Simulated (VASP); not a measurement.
Level of theory: PBE GGA, VASP's PBE PAW potentials (set 64) (plane waves; VASP).

Gaps are without spin-orbit coupling.

Order these relaxed crystals by band gap, smallest first: LiCl, Fm-3m (225); SrO, Fm-3m (225); PtS2, P-3m1 (164); LiBr, Fm-3m (225).

PtS2, P-3m1 (164) (1.39 eV), SrO, Fm-3m (225) (3.28 eV), LiBr, Fm-3m (225) (4.94 eV), LiCl, Fm-3m (225) (6.30 eV)

PtS2 is layered, and PBE without a dispersion correction relaxes its layers too far apart (c = 6.14 Å), which makes its gap here wider than at the true layer spacing.
